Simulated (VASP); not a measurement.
A VASP 6.6.1 single-point calculation on CsI

INCAR

```
EDIFF = 1E-7
LWAVE = .FALSE.
GGA = PE
NELM = 120
IBRION = -1
PREC = Accurate
NBANDS = 15
ISIF = 2
ENCUT = 520
NSW = 0
LCHARG = .FALSE.
LASPH = .TRUE.
ALGO = Fast
SIGMA = 0.02
LREAL = .FALSE.
ISMEAR = -1
```

KPOINTS

```
KPOINTS created by Atomic Simulation Environment
0
Gamma
6 6 6
0 0 0
```

POSCAR

```
Cs I
 1.0000000000000000
     0.0000000000000000    3.8932108015000000    3.6985502613999999
     3.8932108015000000    0.0000000000000000    3.6985502613999999
     3.8932108015000000    3.8932108015000000    0.0000000000000000
 Cs  I
   1   1
Cartesian
  0.0000000000000000  0.0000000000000000  0.0000000000000000
  3.8932108014999995  3.8932108014999995  3.6985502613999999
```

The recommended PBE PAW datasets give the neutral cell 16 valence electrons.

Command

```
mpirun -np 1 vasp_std
```

Task: Predict the outcome of this run.

Result: It converged. Results: gap between bands v and c on the k mesh 3.94 eV; least direct gap on the k mesh 3.94 eV; pressure 0.9 GPa. Band v is the last that the valence electrons fill when counted band by band, and c is the next.

OSZICAR

```
N       E                     dE             d eps       ncg     rms          rms(c)
DAV:   1     0.892329600831E+02    0.89233E+02   -0.58551E+03   900   0.859E+02
DAV:   2     0.286575018209E+01   -0.86367E+02   -0.78794E+02  1276   0.136E+02
DAV:   3    -0.546800231210E+01   -0.83338E+01   -0.82968E+01  1159   0.474E+01
DAV:   4    -0.559572333946E+01   -0.12772E+00   -0.12770E+00  1186   0.712E+00
DAV:   5    -0.559742392084E+01   -0.17006E-02   -0.17006E-02  1225   0.837E-01    0.163E+00
RMM:   6    -0.546579531468E+01    0.13163E+00   -0.14111E-01   977   0.122E+00    0.109E+00
RMM:   7    -0.545742541154E+01    0.83699E-02   -0.17460E-01  1232   0.134E+00    0.683E-01
RMM:   8    -0.546906646400E+01   -0.11641E-01   -0.10308E-02  1053   0.568E-01    0.228E-01
RMM:   9    -0.546825921499E+01    0.80725E-03   -0.32128E-03  1180   0.229E-01    0.532E-02
RMM:  10    -0.546850872717E+01   -0.24951E-03   -0.93763E-04  1130   0.149E-01    0.526E-02
RMM:  11    -0.546852327611E+01   -0.14549E-04   -0.13845E-04  1196   0.655E-02    0.324E-02
RMM:  12    -0.546852345763E+01   -0.18152E-06   -0.23990E-05  1225   0.252E-02    0.163E-02
RMM:  13    -0.546852431375E+01   -0.85612E-06   -0.65825E-06  1105   0.154E-02    0.376E-03
RMM:  14    -0.546852440452E+01   -0.90771E-07   -0.85806E-07  1129   0.587E-03
   1 F= -.54685244E+01 E0= -.54685244E+01  d E =-.620953E-12
```

On sound settings PBE gives a gap of 3.94 eV on its mesh and a pressure of 0.9 GPa for the intended cell.

The VASP run behind this (2 atoms in its input) took 46 s of wall time on one MPI rank of Intel Xeon Platinum 8488C. The host was shared, so the time is rough.
